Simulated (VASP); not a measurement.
Here is the system:

```
CELL_PARAMETERS angstrom
      0.00000     3.03117     3.03117
      3.03117     0.00000     3.03117
      3.03117     3.03117     0.00000
ATOMIC_POSITIONS crystal
  Sr 0.00000 0.00000 0.00000
  S  0.50000 0.50000 0.50000
```

Calculation: PBE GGA, VASP's PBE PAW potentials (set 64) (plane waves; VASP). Settings: 480 eV cut-off, 8×8×8 Γ-centred mesh, Gaussian smearing of 0.050 eV, potentials Sr_sv S.

Energy and stress use the plane-wave basis of the starting cell.

The ions, cell shape and volume at an external pressure of 15.0 GPa are relaxed. What does this cell relax into?

```
CELL_PARAMETERS angstrom
      0.00000     2.83543     2.83543
      2.83543     0.00000     2.83543
      2.83543     2.83543     0.00000
ATOMIC_POSITIONS crystal
  Sr 0.00000 0.00000 0.00000
  S  0.50000 0.50000 0.50000
```
Space group Fm-3m (225), at a tolerance of 0.03 Å.

How do energy and volume change from the first to the last step?

The energy (σ→0) changes by +198.3 meV/atom and the volume by -18.1 %, in 7 ionic steps.

```csv
step,E(σ→0) (eV),max force (eV/Å),pressure (GPa),volume (Å³)
1,-10.0620,0.000,-0.01,55.70
2,-8.1791,0.000,46.40,37.21
3,-9.6988,0.000,14.16,45.96
4,-9.6717,0.000,14.85,45.66
5,-9.6541,0.000,15.29,45.47
6,-9.6769,0.000,14.72,45.72
7,-9.6654,0.000,15.00,45.59
```

The compound is SrS in the rock salt structure. This run relaxes it under an external pressure of 15 GPa. Symmetry was kept, so distortions that lower it aren't found.
